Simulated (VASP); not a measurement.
# TiAs in VASP: further runs

Runs on TiAs. Level: PBE. Tasks: single point.

All numbers are computed with VASP 6.6.1; they aren't measurements. Logs are shortened: lines on timing, memory, paths and dates and some standing lists are left out, and cuts for length are marked.

### 1 The cell of the first run

The typed cell holds 2 atoms: a = 4.075 Å, b = 4.075 Å, c = 4.075 Å, α = 60.00°, β = 60.00°, γ = 60.00°.

### 2 Single point, PBE (atoms moved at random)

Contents of INCAR:

```
ALGO = Normal
EDIFF = 1E-6
ENCUT = 500
GGA = PE
GGA_COMPAT = F
ISIF = 2
ISMEAR = -1
LASPH = T
LCHARG = F
LREAL = F
LWAVE = F
NBANDS = 16
NELM = 120
PREC = Accurate
SIGMA = 0.05
```

Contents of KPOINTS:

```
k-points
0
Gamma
  8 8 8
```

Contents of POSCAR:

```
TiAs
1.0
    0.0000000000      2.8815700000      2.8815700000
    2.8815700000      0.0000000000      2.8815700000
    2.8815700000      2.8815700000      0.0000000000
Ti As
1 1
Direct
   -0.0026200000      0.0046750000     -0.0005250000
    0.7564440000      0.7536900000      0.7312430000
```

Potentials or basis: VASP PAW PBE potentials, release 64 (Ti_sv, As).

Command:

```
$ cat potpaw_PBE.64/Ti_sv/POTCAR potpaw_PBE.64/As/POTCAR > POTCAR
$ mpirun -np 1 vasp_std > vasp.out
```

OUTCAR:

```text
EDIFF = 1E-6
   ENCUT = 500
   GGA = PE
   ISIF = 2
   ISMEAR = -1
   LASPH = T
   LREAL = F
   NELM = 120
   PREC = Accurate

 ion  position               nearest neighbor table
   1  0.997  0.005  0.999-   2 2.43   2 2.49   2 2.53   2 2.53
   2  0.756  0.754  0.731-   1 2.43   1 2.49   1 2.53   1 2.53

  LATTYP: Found a face centered cubic cell.
 ALAT       =     5.7631400000

  Lattice vectors:

 A1 = (   0.0000000000,   2.8815700000,   2.8815700000)
 A2 = (   2.8815700000,   0.0000000000,   2.8815700000)
 A3 = (   2.8815700000,   2.8815700000,   0.0000000000)

Analysis of symmetry for initial positions (statically):
=====================================================================
 Subroutine PRICEL returns:
 Original cell was already a primitive cell.

 Routine SETGRP: Setting up the symmetry group for a
 face centered cubic supercell.

 Subroutine GETGRP returns: Found  1 space group operations
 (whereof  1 operations were pure point group operations)
 out of a pool of 48 trial point group operations.

The static configuration has the point symmetry C_1 .

Analysis of symmetry for dynamics (positions and initial velocities):
=====================================================================
 Subroutine PRICEL returns:
 Original cell was already a primitive cell.

 Routine SETGRP: Setting up the symmetry group for a
 face centered cubic supercell.

 Subroutine GETGRP returns: Found  1 space group operations
 (whereof  1 operations were pure point group operations)
 out of a pool of 48 trial point group operations.

The dynamic configuration has the point symmetry C_1 .

 Subroutine INISYM returns: Found  1 space group operations
 (whereof  1 operations are pure point group operations),
 and found     1 'primitive' translations

----------------------------------------------------------------------------------------

                                     Primitive cell

  volume of cell :      47.8539

  direct lattice vectors                    reciprocal lattice vectors
     0.000000000  2.881570000  2.881570000    -0.173516521  0.173516521  0.173516521
     2.881570000  0.000000000  2.881570000     0.173516521 -0.173516521  0.173516521
     2.881570000  2.881570000  0.000000000     0.173516521  0.173516521 -0.173516521

  length of vectors
     4.075155375  4.075155375  4.075155375     0.300539429  0.300539429  0.300539429

  position of ions in fractional coordinates (direct lattice)
     0.997380000  0.004675000  0.999475000
     0.756444000  0.753690000  0.731243000

  ion indices of the primitive-cell ions
   primitive index   ion index
                 1           1
                 2           2

----------------------------------------------------------------------------------------

 KPOINTS: k-points

Automatic generation of k-mesh.
 Grid dimensions read from file:
 generate k-points for:    8    8    8

 Generating k-lattice:

  Cartesian coordinates                     Fractional coordinates (reciprocal lattice)
    -0.021689565  0.021689565  0.021689565     0.125000000  0.000000000  0.000000000
     0.021689565 -0.021689565  0.021689565     0.000000000  0.125000000  0.000000000
     0.021689565  0.021689565 -0.021689565     0.000000000  0.000000000  0.125000000

  Length of vectors
     0.037567429  0.037567429  0.037567429

  Shift w.r.t. Gamma in fractional coordinates (k-lattice)
     0.000000000  0.000000000  0.000000000

 Subroutine IBZKPT returns following result:
 ===========================================

 Found    260 irreducible k-points:

 Following reciprocal coordinates:
            Coordinates               Weight
  0.000000  0.000000  0.000000      1.000000
  0.125000  0.000000  0.000000      2.000000
  0.000000  0.125000  0.000000      2.000000
  0.000000  0.000000  0.125000      2.000000
  0.125000  0.125000  0.125000      2.000000
  0.250000  0.000000  0.000000      2.000000
[... 16 lines left out ...]
  0.125000  0.000000  0.250000      2.000000
  0.125000  0.125000 -0.125000      2.000000
 [... further k-points ...]
   k-points           NKPTS =    260   k-points in BZ     NKDIM =    260   number of bands    NBANDS=     16
   number of dos      NEDOS =    301   number of ions     NIONS =      2
   total plane-waves  NPLWV =  27000
   dimension x,y,z NGX =    30 NGY =   30 NGZ =   30
   dimension x,y,z NGXF=    60 NGYF=   60 NGZF=   60
   ions per type =               1   1
   NGX,Y,Z   is equivalent  to a cutoff of  12.24, 12.24, 12.24 a.u.
   NGXF,Y,Z  is equivalent  to a cutoff of  24.48, 24.48, 24.48 a.u.
 SYSTEM =  unknown system
   PREC   = accura    normal or accurate (medium, high low for compatibility)
   ISTART =      0    job   : 0-new  1-cont  2-samecut
   ICHARG =      2    charge: 1-file 2-atom 10-const
   ISPIN  =      1    spin polarized calculation?
   LNONCOLLINEAR =      F non collinear calculations
   LSORBIT =      F    spin-orbit coupling
   LASPH  =      T    aspherical Exc in radial PAW
   ENCUT  =  500.0 eV  36.75 Ry    6.06 a.u.   7.43  7.43  7.43*2*pi/ulx,y,z
   NELM   =    120;   NELMIN=  2; NELMDL= -5     # of ELM steps
   EDIFF  = 0.1E-05   stopping-criterion for ELM
   LREAL  =      F    real-space projection
   EDIFFG = 0.1E-04   stopping-criterion for IOM
   NSW    =      0    number of steps for IOM
   IBRION =     -1    ionic relax: 0-MD 1-quasi-New 2-CG
   NFREE  =      0    steps in history (QN), initial steepest desc. (CG)
   ISIF   =      2    stress and relaxation
   ISYM   =      2    0-nonsym 1-usesym 2-fastsym
   POTIM  = 0.5000    time-step for ionic-motion
   TEBEG  =    0.0;   TEEND  =   0.0 temperature during run
   PSTRESS=    0.0 pullay stress
   NELECT =      17.0000    total number of electrons
   NUPDOWN=      -1.0000    fix difference up-down
   EMIN   =  10.00;   EMAX   =-10.00  energy-range for DOS
   EFERMI =   0.00;   METHOD = LEGACY
   ISMEAR =    -1;   SIGMA  =   0.05  broadening in eV -4-tet -1-fermi 0-gaus
   EFERMI_NEDOS =   21; number of points for ismear=-14 and -15
   IALGO  =     38    algorithm
   IMIX   =      4    mixing-type and parameters
     AMIX     =   0.40;   BMIX     =  1.00
     AMIX_MAG =   1.60;   BMIX_MAG =  1.00
  volume/ion in A,a.u.               =      23.93       161.47
  Fermi-wavevector in a.u.,A,eV,Ry     =   1.159450  2.191042 18.290638  1.344324
  Thomas-Fermi vector in A             =   2.296042
   LORBIT       =      0    0 simple, 1 ext, 2 COOP (PROOUT), +10 PAW based schemes
   GGA     = PE    functional components
   LHFCALC =     F    Hartree Fock is set to
   AEXX    =    0.0000 exact exchange contribution
   IVDW    =     0    specifies the selected vdW correction
   LEPSILON=     F    determine dielectric tensor
   LRPA    =     F    only Hartree local field effects (RPA)
 non-spin polarized calculation
  energy-cutoff  :      500.00
  volume of cell :       47.85
 maximum number of plane-waves:      1243
 NGX is ok and might be reduce to    30
   NGX = 15   NGY = 15   NGZ = 15

 number of electron      16.9999997 magnetization

 Free energy of the ion-electron system (eV)
  ---------------------------------------------------
  ext. energy  EPLUGINS =         0.00000000
  ---------------------------------------------------
  free energy    TOTEN  =       -13.06310410 eV

  energy without entropy =      -13.04473968  energy(sigma->0) =      -13.05392189

 E-fermi :   4.6191     XC(G=0):  -9.5048

 val. band max:        4.6171334022   @ k =   0.1250   0.3750   0.2500
 cond. band min:       4.6244196602   @ k =   0.3750   0.1250   0.2500
 fundamental gap:      0.0072862580
 Fermi energy:         4.6190850984

 k-point     1 :       0.0000    0.0000    0.0000
  band No.  band energies     occupation
      1     -53.0097      2.00000
      2     -29.2670      2.00000
      3     -29.2641      2.00000
      4     -29.2547      2.00000
      5      -6.8470      2.00000
      6       2.0348      2.00000
[... 8 lines left out ...]
     15      11.9625      0.00000
     16      11.9831      0.00000

 k-point     2 :       0.1250    0.0000    0.0000
  band No.  band energies     occupation
      1     -53.0094      2.00000
      2     -29.2702      2.00000
      3     -29.2653      2.00000
      4     -29.2555      2.00000
      5      -6.7302      2.00000
      6       1.8435      2.00000
[... 8 lines left out ...]
     15      11.8901      0.00000
     16      12.2596      0.00000

 k-point     3 :       0.0000    0.1250    0.0000
  band No.  band energies     occupation
      1     -53.0094      2.00000
      2     -29.2677      2.00000
      3     -29.2673      2.00000
      4     -29.2561      2.00000
      5      -6.7289      2.00000
      6       1.8072      2.00000
[... 8 lines left out ...]
     15      11.9056      0.00000
     16      12.2609      0.00000

 k-point     4 :       0.0000    0.0000    0.1250
  band No.  band energies     occupation
      1     -53.0094      2.00000
      2     -29.2676      2.00000
      3     -29.2650      2.00000
      4     -29.2588      2.00000
      5      -6.7269      2.00000
      6       1.7575      2.00000
[... 8 lines left out ...]
     15      11.9898      0.00000
     16      12.2782      0.00000

 k-point     5 :       0.1250    0.1250    0.1250
  band No.  band energies     occupation
      1     -53.0094      2.00000
      2     -29.2704      2.00000
      3     -29.2651      2.00000
      4     -29.2555      2.00000
      5      -6.7303      2.00000
      6       1.8478      2.00000
[... 8 lines left out ...]
     15      11.8898      0.00000
     16      12.2582      0.00000

 k-point     6 :       0.2500    0.0000    0.0000
  band No.  band energies     occupation
      1     -53.0088      2.00000
      2     -29.2794      2.00000
      3     -29.2670      2.00000
      4     -29.2573      2.00000
      5      -6.4281      2.00000
      6       1.2359      2.00000
[... 8 lines left out ...]
     15      11.9387      0.00000
     16      12.6103      0.00000

 k-point     7 :       0.0000    0.2500    0.0000
  band No.  band energies     occupation
      1     -53.0088      2.00000
      2     -29.2766      2.00000
      3     -29.2690      2.00000
      4     -29.2587      2.00000
      5      -6.4236      2.00000
      6       1.2143      2.00000
[... 8 lines left out ...]
     15      11.9898      0.00000
     16      12.5973      0.00000

 k-point     8 :       0.0000    0.0000    0.2500
  band No.  band energies     occupation
      1     -53.0088      2.00000
      2     -29.2706      2.00000
      3     -29.2692      2.00000
      4     -29.2655      2.00000
      5      -6.4160      2.00000
      6       1.1849      2.00000
[... 8 lines left out ...]
     15      12.1069      0.00000
     16      12.6483      0.00000

 k-point     9 :       0.2500    0.2500    0.2500
  band No.  band energies     occupation
      1     -53.0088      2.00000
      2     -29.2797      2.00000
      3     -29.2667      2.00000
      4     -29.2573      2.00000
      5      -6.4286      2.00000
      6       1.2385      2.00000
[... 8 lines left out ...]
     15      11.9340      0.00000
     16      12.6117      0.00000
[... 172 lines left out ...]
 k-point    19 :       0.0000    0.1250    0.1250
  band No.  band energies     occupation
      1     -53.0093      2.00000
      2     -29.2685      2.00000
      3     -29.2678      2.00000
      4     -29.2566      2.00000
      5      -6.6899      2.00000
      6       1.7484      2.00000
[... 8 lines left out ...]
     15      11.4634      0.00000
     16      12.6358      0.00000

 k-point    20 :       0.1250    0.0000    0.1250
  band No.  band energies     occupation
      1     -53.0093      2.00000
      2     -29.2698      2.00000
      3     -29.2658      2.00000
      4     -29.2573      2.00000
      5      -6.6897      2.00000
      6       1.7467      2.00000
[... 8 lines left out ...]
     15      11.4581      0.00000
     16      12.6462      0.00000

 k-point    21 :       0.2500    0.1250    0.0000
  band No.  band energies     occupation
      1     -53.0088      2.00000
      2     -29.2768      2.00000
      3     -29.2673      2.00000
      4     -29.2591      2.00000
      5      -6.4484      2.00000
      6       1.3307      2.00000
[... 8 lines left out ...]
     15      11.5820      0.00000
     16      12.5424      0.00000

 k-point    22 :       0.0000    0.2500    0.1250
  band No.  band energies     occupation
      1     -53.0088      2.00000
      2     -29.2753      2.00000
      3     -29.2701      2.00000
      4     -29.2579      2.00000
      5      -6.4481      2.00000
      6       1.3238      2.00000
[... 8 lines left out ...]
     15      11.6044      0.00000
     16      12.6603      0.00000

 k-point    23 :       0.1250    0.0000    0.2500
  band No.  band energies     occupation
      1     -53.0088      2.00000
      2     -29.2720      2.00000
      3     -29.2674      2.00000
      4     -29.2648      2.00000
      5      -6.4415      2.00000
      6       1.2953      2.00000
[... 8 lines left out ...]
     15      11.6557      0.00000
     16      12.5163      0.00000

 k-point    24 :       0.1250    0.1250   -0.1250
  band No.  band energies     occupation
      1     -53.0088      2.00000
      2     -29.2718      2.00000
      3     -29.2673      2.00000
      4     -29.2650      2.00000
      5      -6.4414      2.00000
      6       1.2949      2.00000
[... 8 lines left out ...]
     15      11.6546      0.00000
     16      12.5118      0.00000

 [... further k-points ...]

------------------------ aborting loop because EDIFF is reached ----------------------------------------

  FORCE on cell =-STRESS in cart. coord.  units (eV):
  Direction    XX          YY          ZZ          XY          YZ          ZX
  --------------------------------------------------------------------------------------
  -------------------------------------------------------------------------------------
  Total        0.0859642      0.1199833      0.1221790      0.2855625     -0.6284704     -0.3176311
  in kB        2.8781335      4.0171124      4.0906252      9.5607998    -21.0415570    -10.6344754
  external PRESSURE =       3.6619570 kB  Pullay stress =       0.0000000 kB

 VOLUME and BASIS-vectors are now :
 -----------------------------------------------------------------------------
  energy-cutoff  :      500.00
  volume of cell :       47.85
      direct lattice vectors                 reciprocal lattice vectors
     0.000000000  2.881570000  2.881570000    -0.173516521  0.173516521  0.173516521
     2.881570000  0.000000000  2.881570000     0.173516521 -0.173516521  0.173516521
     2.881570000  2.881570000  0.000000000     0.173516521  0.173516521 -0.173516521

 POSITION                                       TOTAL-FORCE (eV/Angst)
 -----------------------------------------------------------------------------------
      2.89353      5.75408      2.88749        -0.466146     -0.246761      0.225129
      4.27894      4.28687      4.35156         0.466146      0.246761     -0.225129
 -----------------------------------------------------------------------------------
    total drift:                                0.000417     -0.000256      0.000178

  FREE ENERGIE OF THE ION-ELECTRON SYSTEM (eV)
  ---------------------------------------------------
  free  energy   TOTEN  =       -13.0631041020 eV

  energy  without entropy=      -13.0447396799  energy(sigma->0) =      -13.05392189
```

It took 5.9 min on 1 thread of Intel Xeon (Emerald Rapids), shared host; peak memory 0.32 GiB.

Results:

| Item | Value |
| --- | --- |
| Free energy | -13.0631 eV |
| Pressure | 0.4 GPa |
| Largest force | 0.573 eV/Å |
| Band gap on the k mesh | zero (an odd number of electrons rules out a gap without spin polarisation) |

Forces in eV/Å, atoms in the order of the input:
```
Ti  -0.466 -0.247  0.225
As   0.466  0.247 -0.225
```

Caveat: the cell differs from its parent crystal (atoms moved at random); an odd number of electrons without spin polarisation forces a metal; a magnetic or distorted state may lie lower.

(Continued in part 2 of 2.)

The gap in the log of VASP goes by the Fermi energy; the results here count the filled bands.